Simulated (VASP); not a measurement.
```
CELL_PARAMETERS angstrom
      0.00000     2.74112     2.74112
      2.74112     0.00000     2.74112
      2.74112     2.74112     0.00000
ATOMIC_POSITIONS crystal
  Sc 0.00000 0.00000 0.00000
  As 0.50000 0.50000 0.50000
```

Computed with PBE GGA, VASP's PBE PAW potentials (set 64) (plane waves; VASP 6.6.1). Numerical set-up: EDIFF = 1E-4, 400 eV cut-off, 10×10×10 Γ-centred mesh, first-order Methfessel-Paxton smearing of 0.10 eV, potentials Sc_sv As.

Task: Estimate the energy per atom (σ→0).

Result: 
| Quantity | Value |
|---|---|
| energy per atom (σ→0) | -6.833 eV/atom |

The structure comes from a computed database's ScAs entry (Fm-3m); how it stands against other phases isn't given here. The cell was not relaxed at this level. The run is one of a series of settings (EDIFF = 1E-4 against the base run), some of them coarse on purpose.
